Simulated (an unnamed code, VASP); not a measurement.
# TcO2: VASP beside the unnamed code

One calculation is typed for both programs; each brings its own data sets. How far apart do they land? Of the first pair: The structure shown is the start of the unnamed-code relaxation below; VASP solves that cell, so the two are compared at the walk's first step.

Calculated with the unnamed code; plane waves, with VASP 6.6.1 beside it; PBEsol.

### 1. The structure

The cell holds 3 atoms: 1 Tc and 2 O. Its edges and angles: a = 2.968 Å, b = 2.968 Å, c = 28.793 Å, α = 90.0°, β = 90.0°, γ = 120.0°. Vacuum lies along c. The height across the vacuum is the one that the program set for its solve, not the one typed.

### 2. The unnamed code: relaxation, PBEsol

The unnamed code runs on its default PAW (the set named soft_2) files.

The two programs are compared at the cell with which this relaxation starts, whose forces are those of its first step.

Input file input.yaml:

```yaml
crystal:
  lattice:
    - [2.968, 0.0, 0.0]
    - [-1.484, 2.5703633984, 0.0]
    - [0.0, 0.0, 18.4964444049]
  atoms:
    - { symbol: Tc, position: [0.0, 0.0, 0.5] }
    - { symbol: O, position: [0.3333333333, 0.6666666667, 0.5674844405] }
    - { symbol: O, position: [0.6666666667, 0.3333333333, 0.4325155595] }
  periodic: [true, true, false]
kpoints:
  mp_grid: { grid: [9, 9, 1] }
hamiltonian:
  xc: pbesol
scf:
  occupations: { method: fermi_dirac, width: 0.02 }
relax:
  f_tol: 0.01
  max_steps: 80
  cell: {}
```

Command:

```console
$ dft run input.yaml --threads 4 --pin off --max-ram 14745MiB --backend cpu --events-out ev --progress --plain --runs-dir out
```

Numbers of over 12 decimals in the logs are rounded to 6 here.

The program printed:

```text
Warning: crystal.periodic: the lattice vector that does not repeat stood 0.000° off the slab's normal, 18.496 Å along it as the deck builds it. The run solves the slab on a vector along the normal, 28.793 Å long, with every atom where it was (on the deck's vector they left 16.00 Å outside them, and the widest stretch free of ions among them is 1.25 Å). A fractional position that the run reports is one of the run's ce [...]
crystal.periodic: the lattice vector that does not repeat stood 0.000° off the slab's normal, 18.496 Å along it as the deck builds it. The run solves the slab on a vector along the normal, 28.793 Å long, with every atom where it was (on the deck's vector they left 16.00 Å outside them, and the widest stretch free of ions among them is 1.25 Å). A fractional position that the run reports is one of the run's cell, which [...]
Engine: dft, aarch64-unknown-linux-gnu
Pseudopotentials: kind: paw
Pseudopotential: Tc, paw, valence charge 15, recommended cutoff 500 eV (normal), Tc.paw
Pseudopotential: O, paw, valence charge 6, recommended cutoff 420 eV (normal), O.paw
Functional definition: PBEsol
  exchange = pbesol_x
  correlation = pbesol_c
Crystal: 3 atoms, lattice volume = 219.656 Å³
Basis set: ecut = 500 eV, 5685 PW (Γ), exchange–correlation on 48×48×432 points (8 copies of the dense FFT grid, shifted against one another)
Bands: 18, of which v1, the nominal top of the filled ones, is band 14 counted from 1 (13 counted from 0)
Symmetry: 12 space group operations
Space group: P-3m1 (ITA 164), of the structure as read, at distance tolerance 6.0e-5 Å
k-points: 12 of 81
Non-local potential: Tc, projectors of the file, l = 0: 3, l = 1: 3, l = 2: 2, l = 3: 2
Non-local potential: O, projectors of the file, l = 0: 2, l = 1: 2, l = 2: 1
PAW form: soft (Blöchl's): semilocal exchange-correlation on the pseudo side does not see the compensation charge
PAW frozen core: Tc, regenerated for the run's functional, and the local potential with it (the file was generated under x = pbe(κ = 0.804, μ = 0.219515), c = pbe(β = 0.066725))
PAW frozen core: O, regenerated for the run's functional, and the local potential with it (the file was generated under x = pbe(κ = 0.804, μ = 0.219515), c = pbe(β = 0.066725))
PAW one-centre angular grid: Tc, 590 points (default); XC on 64 Gauss nodes
PAW one-centre angular grid: O, 110 points (default); XC on 64 Gauss nodes
Initial density: superposition of atomic densities (neutral atoms: chi_scale 0, normalization atom)
Initial wavefunctions: pseudopotential atomic-orbital guess
Functional: x = pbesol(κ = 0.804, μ = 0.123457), c = pbesol(β = 0.046)
SCF iter   1: F=—  HF=-6459.139543 eV  |F-HF|=—  |Δ(HF+E_count)|=         —  Δρ=6.29e-2  dr2=1.09e1  ethr=3.10e-3  ⟨swp⟩=13.0  Hψ=1838  notcnv=0
[...]
preconditioner: auto → LDOS  [insulator: Δε(μ)=0.279 eV  Ē_g=11.321 eV  σ=0.020 eV  W_gap=0.81  n_scr=18 (ndim 8)  ℏωp=11.7 eV  f_vac=0.814  D(μ)=1.57/eV (n_scr^D=10)  ε∞_Penn≈2.1  β→1.0]
SCF iter   2: F=—  HF=-6457.897077 eV  |F-HF|=—  |Δ(HF+E_count)|=   1.65e-3  Δρ=1.26e-3  dr2=1.69e-3  ethr=2.22e-5  ⟨swp⟩=4.3  Hψ=574  notcnv=0
SCF iter   3: F=—  HF=-6457.896607 eV  |F-HF|=—  |Δ(HF+E_count)|=   4.70e-4  Δρ=1.20e-4  dr2=1.10e-5  ethr=6.27e-6  ⟨swp⟩=3.1  Hψ=491  notcnv=0
SCF iter   4: F=—  HF=-6457.896621 eV  |F-HF|=—  |Δ(HF+E_count)|=   1.42e-5  Δρ=2.63e-5  dr2=7.07e-7  ethr=4.07e-8  ⟨swp⟩=4.2  Hψ=611  notcnv=0
SCF iter   5: F=—  HF=-6457.896589 eV  |F-HF|=—  |Δ(HF+E_count)|=   3.16e-5  Δρ=5.61e-6  dr2=3.56e-8  ethr=2.62e-9  ⟨swp⟩=3.2  Hψ=439  notcnv=0
SCF iter   6: F=—  HF=-6457.896589 eV  |F-HF|=—  |Δ(HF+E_count)|=   1.71e-7  Δρ=1.41e-6  dr2=2.30e-9  ethr=1.32e-10  ⟨swp⟩=3.7  Hψ=534  notcnv=0
SCF iter   7: F=—  HF=-6457.896589 eV  |F-HF|=—  |Δ(HF+E_count)|=   1.91e-8  Δρ=2.90e-7  dr2=9.39e-11  ethr=8.53e-12  ⟨swp⟩=3.4  Hψ=445  notcnv=0
SCF iter   8: F=-6457.896589 eV  HF=-6457.896589 eV  |F-HF|=7.53e-10  |Δ(HF+E_count)|=   2.96e-9  Δρ=6.80e-8  dr2=7.23e-12  ethr=1.00e-12  ⟨swp⟩=11.7  Hψ=1659  notcnv=0
SCF 6 converged in 8 iterations: F = -6457.896589 eV  dr2 = 7.23e-12
relax step   6: F+E_penalty+E_count = -6457.89658949 eV  Δ(F+E_penalty+E_count) = -4.587e-3 eV  max|allowed force component| = 5.052e-2 eV/Å  Δτ_max = 0.0154 Å  P = -0.427 N/m  Ω = 191.095 Å³  energy of the carried Pulay correction = +5.141e-4 eV  fix = [c, alpha, beta]  reactions: c -0.000 N/m  (8 SCF iters, accepted)
[...]
relax step   7: F+E_penalty+E_count = -6457.89654107 eV  Δ(F+E_penalty+E_count) = +4.842e-5 eV  max|allowed force component| = 9.365e-2 eV/Å  Δτ_max = 0.0177 Å  P = +0.357 N/m  Ω = 188.360 Å³  energy of the carried Pulay correction = +5.672e-4 eV  fix = [c, alpha, beta]  (5 SCF iters, dr2 threshold 2.93e-7 eV, rejected (line search))
[...]
relax step   8: F+E_penalty+E_count = -6457.89783935 eV  Δ(F+E_penalty+E_count) = -1.250e-3 eV  max|allowed force component| = 9.918e-4 eV/Å  Δτ_max = 0.0084 Å  P = -0.043 N/m  Ω = 189.725 Å³  energy of the carried Pulay correction = +5.406e-4 eV  fix = [c, alpha, beta]  reactions: c -0.000 N/m  (8 SCF iters, accepted)
[...]
relax step   9: F+E_penalty+E_count = -6457.89728238 eV  Δ(F+E_penalty+E_count) = +5.570e-4 eV  max|allowed force component| = 4.921e-4 eV/Å  Δτ_max = 0.0000 Å  P = -0.036 N/m  Ω = 189.725 Å³  fix = [c, alpha, beta]  reactions: c -0.000 N/m  stress off target by 3.56e-2 N/m on what of the cell is left free  SCF on the basis re-selected at this cell (its energy is not comparable with the rows above)  (6 SCF iters)
basis re-selected at this cell: Δ(F+E_penalty+E_count) = +5.570e-4 eV, ΔP = +0.008 N/m vs the last step (what re-selecting the basis moved, of the pressure what is left beyond the Pulay correction that the steps carried, after the strain that the cell walked since its last selection, with what the two solves' SCF thresholds leave and, on support functions, any second-order correction that the steps lacked; it is no m [...]
SCF converged after 6 iterations
Free energy (F): -6457.897282 eV
Harris-Foulkes:  -6457.897282 eV  (|F-HF|=6.10e-10)
Internal energy: -6457.895581 eV  (E = F + TS)
E sigma→0 (E₀):  -6457.896432 eV
Entropy (-TS):   -0.001701 eV (-0.567 meV/atom)
Fermi energy:    -7.104934 eV
--- Per-component energies (eV) ---
  E_band       = -711.227721
  E_kinetic    = 967.905996
  E_local      = -63173.437421  (includes V_loc(G=0)·N_el)
  E_nonlocal   = 385.953323
  E_hartree    = 30889.448223
  E_xc         = -381.657210
  E_vxc        = -478.426485  (∫ρ·V_xc dr)
  E_paw        = -3523.248598  (= ΣΔE_a)
  E_vpaw       = -192.121538  (= ΣTr[D̂ρ^β])
  E_aug_tail   = 0.001992  (compensation charges beyond the density's cutoff)
  E_ewald      = 28376.840693
  E_core_change = 0.297420  (= ΣΔE_core)
  E_smearing   = -0.001701  (= −TS)
  E_closure    = -0.000000  (closes the sum)
  Σ components = -6457.897282   (vs F -6457.897282, Δ=0.00e0)
--- Forces (eV/Å), atoms counted from 1 ---
  atom   1  Tc     0.00000000    -0.00000000     0.00000000
  atom   2  O     -0.00000000    -0.00000000    -0.00049210
  atom   3  O      0.00000000     0.00000000     0.00049210
  max |Σ_I F_I| component: 9.25e-18 eV/Å
--- 2D stress c σ (N/m, compression-positive) ---
       -0.035581       0.000000      -0.000000
        0.000000      -0.035581      -0.000000
       -0.000000      -0.000000      -0.000000
  P = ½ c Tr σ = -0.0356 N/m
--- Relaxed structure (8 steps of the walk, 6 accepted, 1 SCFs on fresh bases) ---
  F+E_penalty+E_count = -6457.89728238 eV   max|allowed force component| = 4.921e-4 eV/Å   (the final SCF, on the basis selected at the relaxed cell)
  cell:  # Å, volume = 189.7253 Å³
    - [2.758384, 0.0, 0]
    - [-1.379192, 2.388830, 0]
    - [0, 0, 28.792889]
  atoms:
    - { symbol: Tc, position: [0, 0, 0.321198] }
    - { symbol: O, position: [0.333333, 0.666667, 0.364182] }
    - { symbol: O, position: [0.666667, 0.333333, 0.278214] }
```

Elapsed: 8.1 s, on 4 threads of Arm Neoverse V2, shared host; peak memory 0.54 GiB.

The column dr2 measures how far the density is from self-consistency, as an energy; F and HF (Harris–Foulkes) agree once it is small.

### 3. VASP: single point, PBEsol, start cell, pair 1

The same cell, functional, mesh and smearing now go to VASP, with its own data sets.

Lines of VASP's logs that name or quote its potential files are left out.

Input file INCAR:

```
SYSTEM = TcO2
PREC = Accurate
ENCUT = 520
EDIFF = 1E-06
NELM = 120
ISMEAR = -1
SIGMA = 0.02
LREAL = .FALSE.
ALGO = Normal
GGA = PS
NBANDS = 18
LASPH = .TRUE.
LORBIT = 11
LWAVE = .FALSE.
LCHARG = .FALSE.
ISIF = 2
LDIPOL = .TRUE.
IDIPOL = 3
DIPOL = 0.5 0.5 0.321
LVHAR = .TRUE.
GGA_COMPAT = .FALSE.
NELMDL = -8
```

Input file POSCAR:

```
TcO2
1.0
    2.9680000000      0.0000000000      0.0000000000
   -1.4840000000      2.5703630000      0.0000000000
    0.0000000000      0.0000000000     28.7928890000
Tc O
1 2
Direct
    0.0000000000      0.0000000000      0.3211981264
    0.3333334630      0.6666669260      0.3645498720
    0.6666667315      0.3333334630      0.2778463808
```

Input file KPOINTS:

```
Automatic mesh
0
Gamma
9 9 1
0 0 0
```

PAW data sets: Tc_pv and O (PBE family, release 64).

Command:

```console
$ mpirun -np 1 vasp_std
```

The program printed:

```text
[banner, memory and clock lines left out]
running    1 mpi-ranks, on    1 nodes
 distrk:  each k-point on    1 cores,    1 groups
 distr:  one band on    1 cores,    1 groups

 POSCAR found type information on POSCAR TcO
 POSCAR found :  2 types and       3 ions
|                                                                             |
|               ----> ADVICE to this user running VASP <----                  |
|                                                                             |
|     You enforced a specific xc type in the INCAR file but a different       |
|     [... a line on the potential file left out ...]
|     I HOPE YOU KNOW WHAT YOU ARE DOING!                                     |
|                                                                             |

 LDA part: xc-table for (Slater+PW92), standard interpolation
 POSCAR, INCAR and KPOINTS ok, starting setup
 FFT: planning ... GRIDC
 FFT: planning ... GRID_SOFT
 FFT: planning ... GRID
 WAVECAR not read
 entering main loop
       N       E                     dE             d eps       ncg     rms          rms(c)
DAV:   1     0.235751547535E+03    0.23575E+03   -0.11540E+04   520   0.104E+03
DAV:   2    -0.110705620695E+02   -0.24682E+03   -0.24189E+03   604   0.272E+02
DAV:   3    -0.298064278946E+02   -0.18736E+02   -0.18432E+02   566   0.888E+01
DAV:   4    -0.301082671889E+02   -0.30184E+00   -0.30042E+00   562   0.113E+01
DAV:   5    -0.301107921682E+02   -0.25250E-02   -0.25244E-02   550   0.101E+00
DAV:   6    -0.301108306525E+02   -0.38484E-04   -0.38484E-04   568   0.112E-01
DAV:   7    -0.301108313361E+02   -0.68360E-06   -0.68357E-06   546   0.136E-02
DAV:   8    -0.301108313510E+02   -0.14934E-07   -0.15204E-07   420   0.192E-03    0.227E+01
DAV:   9    -0.276364072673E+02    0.24744E+01   -0.57316E+01   474   0.542E+01    0.156E+01
DAV:  10    -0.255821277211E+02    0.20543E+01   -0.39898E+01   478   0.422E+01    0.894E+00
DAV:  11    -0.247032009740E+02    0.87893E+00   -0.47780E+00   476   0.172E+01    0.103E+00
DAV:  12    -0.247009488088E+02    0.22522E-02   -0.12780E-01   490   0.285E+00    0.625E-01
DAV:  13    -0.247012709475E+02   -0.32214E-03   -0.58796E-03   484   0.673E-01    0.456E-01
DAV:  14    -0.246995717321E+02    0.16992E-02   -0.12788E-02   484   0.897E-01    0.148E-01
DAV:  15    -0.246993786055E+02    0.19313E-03   -0.82707E-04   510   0.217E-01    0.563E-02
DAV:  16    -0.246993845399E+02   -0.59344E-05   -0.14029E-04   544   0.860E-02    0.157E-02
DAV:  17    -0.246994162244E+02   -0.31685E-04   -0.28819E-05   556   0.431E-02    0.117E-02
DAV:  18    -0.246994226530E+02   -0.64286E-05   -0.36241E-06   392   0.152E-02    0.459E-03
DAV:  19    -0.246994439364E+02   -0.21283E-04   -0.36639E-06   520   0.137E-02    0.339E-03
DAV:  20    -0.246994531073E+02   -0.91708E-05   -0.62894E-07   302   0.571E-03    0.103E-03
DAV:  21    -0.246994652968E+02   -0.12190E-04   -0.83998E-07   354   0.632E-03    0.285E-03
DAV:  22    -0.246994672939E+02   -0.19971E-05   -0.28246E-07   272   0.473E-03    0.429E-04
DAV:  23    -0.246994684018E+02   -0.11079E-05   -0.12986E-07   272   0.248E-03    0.907E-04
DAV:  24    -0.246994690809E+02   -0.67903E-06   -0.27702E-08   268   0.119E-03
   1 F= -.24699469E+02 E0= -.24698054E+02  d E =-.282917E-02
```

(Continued in part 2 of 2.)

[Lines on the potential files, build, host, timing and source positions are cut from VASP's logs without a mark.]

[Logs are printed without paths, hosts, clocks, repeated set-up lines and the standing remarks that a program may print on its own settings, such as how far it seeks lower states.]

[Hosts, paths, dates, database ids (printed as entryN), source tags and the programs' standing remarks are cut or masked in the printed files.]

[VASP runs that did not converge can be left out without a line of their own.]
